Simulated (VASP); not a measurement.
# BiSF (P3m1) in VASP: a series of runs, part 2 of 2

VASP 6.6.1. Earlier steps stand in the parts before.

### Step 3. Relaxation of cell and atoms, r2SCAN

This run uses another cell than the first one, of 23.72 Å³/atom.

Contents of POSCAR:

```
BiSF
1.0
    3.7327617500      0.0000000000      0.0000000000
   -1.8663808750      3.2326665018      0.0000000000
    0.0000000000      0.0000000000      5.8965210640
Bi S F
1 1 1
Direct
    0.0000000000      0.0000000000      0.0061479500
    0.3333333333      0.6666666667      0.2609319900
    0.6666666667      0.3333333333      0.7329200600
```

Contents of INCAR.step1:

```
SYSTEM = BiSF
PREC = Accurate
ENCUT = 600
ISMEAR = 0
SIGMA = 0.03
LREAL = .False.
LASPH = .True.
NELM = 80
GGA = PE
ALGO = Normal
EDIFF = 1E-4
LWAVE = .True.
LCHARG = .False.
```

Contents of INCAR.step2:

```
SYSTEM = BiSF
PREC = Accurate
ENCUT = 600
EDIFF = 1E-7
ISMEAR = 0
SIGMA = 0.03
LREAL = .False.
LASPH = .True.
NELM = 80
ALGO = Normal
ISIF = 3
LWAVE = .False.
LCHARG = .False.
METAGGA = R2SCAN
LMIXTAU = .True.
IBRION = 2
NSW = 80
EDIFFG = -0.02
ISTART = 1
```

Contents of KPOINTS:

```
Automatic mesh
0
Gamma
  6 6 4
  0 0 0
```

Potentials or basis: VASP PAW PBE potentials, release 64 (Bi_d, S, F).

Started as:

```sh
$ cat potpaw_PBE.64/Bi_d/POTCAR potpaw_PBE.64/S/POTCAR potpaw_PBE.64/F/POTCAR > POTCAR
$ cp INCAR.step1 INCAR
$ mpirun -np 1 vasp_std > vasp.out
$ cp INCAR.step2 INCAR
$ mpirun -np 1 vasp_std > vasp.out
```

OUTCAR:

```text
SYSTEM = BiSF
   PREC = Accurate
   ENCUT = 600
   EDIFF = 1E-7
   ISMEAR = 0
   LREAL = .False.
   LASPH = .True.
   NELM = 80
   ISIF = 3
   METAGGA = R2SCAN
   IBRION = 2
   NSW = 80
   EDIFFG = -0.02
   ISTART = 1

 ion  position               nearest neighbor table
   1  0.000  0.000  0.006-   2 2.63   2 2.63   2 2.63   3 2.69   3 2.69   3 2.69
   2  0.333  0.667  0.261-   1 2.63   1 2.63   1 2.63
   3  0.667  0.333  0.733-   1 2.69   1 2.69   1 2.69

  LATTYP: Found a hexagonal cell.
 ALAT       =     3.7327617500
 C/A-ratio  =     1.5796671363

  Lattice vectors:

 A1 = (   3.7327617500,   0.0000000000,   0.0000000000)
 A2 = (  -1.8663808750,   3.2326665018,   0.0000000000)
 A3 = (   0.0000000000,   0.0000000000,   5.8965210640)

Analysis of symmetry for initial positions (statically):
=====================================================================
 Subroutine PRICEL returns:
 Original cell was already a primitive cell.

 Routine SETGRP: Setting up the symmetry group for a
 hexagonal supercell.

 Subroutine GETGRP returns: Found  6 space group operations
 (whereof  6 operations were pure point group operations)
 out of a pool of 24 trial point group operations.

The static configuration has the point symmetry C_3v.

Analysis of symmetry for dynamics (positions and initial velocities):
=====================================================================
 Subroutine PRICEL returns:
 Original cell was already a primitive cell.

 Routine SETGRP: Setting up the symmetry group for a
 hexagonal supercell.

 Subroutine GETGRP returns: Found  6 space group operations
 (whereof  6 operations were pure point group operations)
 out of a pool of 24 trial point group operations.

The dynamic configuration has the point symmetry C_3v.

 Subroutine INISYM returns: Found  6 space group operations
 (whereof  6 operations are pure point group operations),
 and found     1 'primitive' translations

----------------------------------------------------------------------------------------

                                     Primitive cell

  volume of cell :      71.1520

  direct lattice vectors                    reciprocal lattice vectors
     3.732761750  0.000000000  0.000000000     0.267898159  0.154671074  0.000000000
    -1.866380875  3.232666502  0.000000000     0.000000000  0.309342148  0.000000000
     0.000000000  0.000000000  5.896521064     0.000000000  0.000000000  0.169591525

  length of vectors
     3.732761750  3.732761750  5.896521064     0.309342148  0.309342148  0.169591525

  position of ions in fractional coordinates (direct lattice)
     0.000000000  0.000000000  0.006147950
     0.333333333  0.666666667  0.260931990
     0.666666667  0.333333333  0.732920060

  ion indices of the primitive-cell ions
   primitive index   ion index
                 1           1
                 2           2
                 3           3

----------------------------------------------------------------------------------------

 KPOINTS: Automatic mesh

Automatic generation of k-mesh.
 Grid dimensions read from file:
 generate k-points for:    6    6    4

 Generating k-lattice:

  Cartesian coordinates                     Fractional coordinates (reciprocal lattice)
     0.044649693  0.025778512  0.000000000     0.166666667  0.000000000  0.000000000
     0.000000000  0.051557025  0.000000000     0.000000000  0.166666667  0.000000000
     0.000000000  0.000000000  0.042397881     0.000000000  0.000000000  0.250000000

  Length of vectors
     0.051557025  0.051557025  0.042397881

  Shift w.r.t. Gamma in fractional coordinates (k-lattice)
     0.000000000  0.000000000  0.000000000

 Subroutine IBZKPT returns following result:
 ===========================================

 Found     24 irreducible k-points:

 Following reciprocal coordinates:
            Coordinates               Weight
  0.000000  0.000000  0.000000      1.000000
  0.166667 -0.000000  0.000000      6.000000
  0.333333  0.000000  0.000000      6.000000
  0.500000 -0.000000  0.000000      3.000000
  0.166667  0.166667  0.000000      6.000000
  0.333333  0.166667  0.000000     12.000000
[... 16 lines left out ...]
  0.333333  0.166667  0.500000     12.000000
  0.333333  0.333333  0.500000      2.000000
   k-points           NKPTS =     24   k-points in BZ     NKDIM =     24   number of bands    NBANDS=     18
   number of dos      NEDOS =    301   number of ions     NIONS =      3
   total plane-waves  NPLWV =  43200
   dimension x,y,z NGX =    30 NGY =   30 NGZ =   48
   dimension x,y,z NGXF=    60 NGYF=   60 NGZF=   96
   ions per type =               1   1   1
   NGX,Y,Z   is equivalent  to a cutoff of  13.36, 13.36, 13.53 a.u.
   NGXF,Y,Z  is equivalent  to a cutoff of  26.72, 26.72, 27.07 a.u.
 SYSTEM =  BiSF
   PREC   = accura    normal or accurate (medium, high low for compatibility)
   ISTART =      1    job   : 0-new  1-cont  2-samecut
   ICHARG =      0    charge: 1-file 2-atom 10-const
   ISPIN  =      1    spin polarized calculation?
   LNONCOLLINEAR =      F non collinear calculations
   LSORBIT =      F    spin-orbit coupling
   LASPH  =      T    aspherical Exc in radial PAW
   ENCUT  =  600.0 eV  44.10 Ry    6.64 a.u.   7.46  7.46 11.78*2*pi/ulx,y,z
   NELM   =     80;   NELMIN=  2; NELMDL=  0     # of ELM steps
   EDIFF  = 0.1E-06   stopping-criterion for ELM
   LREAL  =      F    real-space projection
   EDIFFG = -.2E-01   stopping-criterion for IOM
   NSW    =     80    number of steps for IOM
   IBRION =      2    ionic relax: 0-MD 1-quasi-New 2-CG
   NFREE  =      1    steps in history (QN), initial steepest desc. (CG)
   ISIF   =      3    stress and relaxation
   ISYM   =      2    0-nonsym 1-usesym 2-fastsym
   POTIM  = 0.5000    time-step for ionic-motion
   TEBEG  =    0.0;   TEEND  =   0.0 temperature during run
   PSTRESS=    0.0 pullay stress
   NELECT =      28.0000    total number of electrons
   NUPDOWN=      -1.0000    fix difference up-down
   EMIN   =  10.00;   EMAX   =-10.00  energy-range for DOS
   EFERMI =   0.00;   METHOD = LEGACY
   ISMEAR =     0;   SIGMA  =   0.03  broadening in eV -4-tet -1-fermi 0-gaus
   EFERMI_NEDOS =   21; number of points for ismear=-14 and -15
   IALGO  =     38    algorithm
   IMIX   =      4    mixing-type and parameters
     AMIX     =   0.40;   BMIX     =  1.00
     AMIX_MAG =   1.60;   BMIX_MAG =  1.00
  volume/ion in A,a.u.               =      23.72       160.05
  Fermi-wavevector in a.u.,A,eV,Ry     =   1.199679  2.267065 19.581919  1.439230
  Thomas-Fermi vector in A             =   2.335536
   LORBIT       =      0    0 simple, 1 ext, 2 COOP (PROOUT), +10 PAW based schemes
   METAGGA = R2SCAN    functional components
   LHFCALC =     F    Hartree Fock is set to
   AEXX    =    0.0000 exact exchange contribution
   IVDW    =     0    specifies the selected vdW correction
   LEPSILON=     F    determine dielectric tensor
   LRPA    =     F    only Hartree local field effects (RPA)
 conjugate gradient relaxation of ions
 non-spin polarized calculation
 Gauss-broadening in eV      SIGMA  =   0.03
  energy-cutoff  :      600.00
  volume of cell :       71.15
 maximum number of plane-waves:      2394
 NGX is ok and might be reduce to    30
   NGX = 15   NGY = 15   NGZ = 23

--------------------------------------- Ionic step        1  -------------------------------------------

 number of electron      28.0000020 magnetization

 Free energy of the ion-electron system (eV)
  ---------------------------------------------------
  ext. energy  EPLUGINS =         0.00000000
  ---------------------------------------------------
  free energy    TOTEN  =       -72.98882030 eV

  energy without entropy =      -72.98882030  energy(sigma->0) =      -72.98882030

------------------------ aborting loop because EDIFF is reached ----------------------------------------

  FORCE on cell =-STRESS in cart. coord.  units (eV):
  Direction    XX          YY          ZZ          XY          YZ          ZX
  --------------------------------------------------------------------------------------
  -------------------------------------------------------------------------------------
  Total        1.3973179      1.3973179     -1.7290643      0.0000000     -0.0000000     -0.0000000
  in kB       31.4643500     31.4643500    -38.9345075      0.0000000     -0.0000000     -0.0000000
  external PRESSURE =       7.9980641 kB  Pullay stress =       0.0000000 kB
[... 1105 lines left out ...]
      5     -19.4614      2.00000
      6     -19.0410      2.00000
[... 10 lines left out ...]
     17       9.7782      0.00000
     18      13.1046      0.00000

[... ionic steps 4 to 20 ...]

--------------------------------------- Ionic step       21  -------------------------------------------

 number of electron      28.0000002 magnetization

------------------------ aborting loop because EDIFF is reached ----------------------------------------
[... 69 lines left out ...]
--------------------------------------- Ionic step       23  -------------------------------------------

 number of electron      28.0000001 magnetization

 Free energy of the ion-electron system (eV)
  ---------------------------------------------------
  ext. energy  EPLUGINS =         0.00000000
  ---------------------------------------------------
  free energy    TOTEN  =       -73.58895521 eV

  energy without entropy =      -73.58895521  energy(sigma->0) =      -73.58895521

 E-fermi :   4.0958     XC(G=0): -10.2479

 val. band max:        3.9658743403   @ k =   0.0000   0.0000   0.5000
 cond. band min:       5.8517713589   @ k =   0.0000   0.0000   0.5000
 fundamental gap:      1.8858970186
 Fermi energy:         4.0958235015
[... 532 lines left out ...]
  FREE ENERGIE OF THE ION-ELECTRON SYSTEM (eV)
  ---------------------------------------------------
  free  energy   TOTEN  =       -73.5889552115 eV

  energy  without entropy=      -73.5889552115  energy(sigma->0) =      -73.58895521

 reached required accuracy - stopping structural energy minimisation
```

Wall time 43 min (1 thread of Intel Xeon Platinum 8259CL at 2.50GHz (Skylake/Cascade Lake), shared host); peak memory 0.26 GiB.

Results:

- Free energy: -73.5890 eV
- Relaxed volume: 20.87 Å³/atom
- Relaxed cell: a = 4.009 Å, b = 4.009 Å, c = 4.499 Å, α = 90.00°, β = 90.00°, γ = 120.00°
- Space group after relaxing (to 0.1 Å): P3m1 (No. 156)
- Energy gained by relaxing: 200.0 meV/atom
- Ionic steps: 23
- Pressure after relaxing: 0.0 GPa
- Largest force after relaxing: 0.008 eV/Å
- Band gap on the k mesh: 1.89 eV

Forces in eV/Å, atoms in the order of the input:
```
Bi   0.000  0.000  0.008
S    0.000  0.000 -0.007
F    0.000  0.000 -0.001
```

Step by step:
```
step  energy change (eV)  largest force (eV/Å)  pressure (GPa)  volume (Å³)
   1              0.0000                2.0789            0.80        71.15
   2             -0.2836                1.0373           -2.64        72.32
   3             -0.3358                1.3220           -4.70        73.17
   4             -0.5126                0.6151           -1.10        68.79
   5             -0.5449                0.2246            1.34        66.39
   6             -0.5458                0.1969            1.78        65.99
   7             -0.5770                0.0512            0.39        66.74
   8             -0.5847                0.0515           -0.73        67.34
   9             -0.5847                0.0469           -0.67        67.31
  10             -0.5874                0.1295           -0.20        66.69
  11             -0.5880                0.1889            0.04        66.36
  12             -0.5910                0.1415           -0.03        65.96
  13             -0.5960                0.0877           -0.19        64.75
  14             -0.5963                0.1167           -0.23        64.38
  15             -0.5983                0.0993            0.25        63.31
  16             -0.5983                0.0991            0.34        63.09
  17             -0.5987                0.0211           -0.41        62.88
  18             -0.5992                0.0551           -0.09        62.97
  19             -0.5997                0.0426            0.01        62.78
  20             -0.5999                0.0235            0.16        62.50
  21             -0.5998                0.0549           -0.29        62.73
  22             -0.6000                0.0248           -0.02        62.59
  23             -0.6001                0.0075            0.01        62.61
```

Final structure:
```cif
data_structure
_symmetry_space_group_name_H-M 'P 1'
_symmetry_Int_Tables_number 1
_cell_length_a 4.0086
_cell_length_b 4.0086
_cell_length_c 4.4990
_cell_angle_alpha 90.000
_cell_angle_beta 90.000
_cell_angle_gamma 120.000
_cell_volume 62.61
loop_
_atom_site_label
_atom_site_type_symbol
_atom_site_fract_x
_atom_site_fract_y
_atom_site_fract_z
_atom_site_occupancy
Bi1 Bi 0.00000 0.00000 0.94677 1
S1 S 0.33333 0.66667 0.27563 1
F1 F 0.66667 0.33333 0.77760 1
```

Caveat: a cell axis changed by over 15 % at a fixed basis, so the end point is rough; the PAW data sets were made with another functional, which shifts forces and pressure a little; spin-orbit coupling is left out, which moves the levels of the heavy elements.
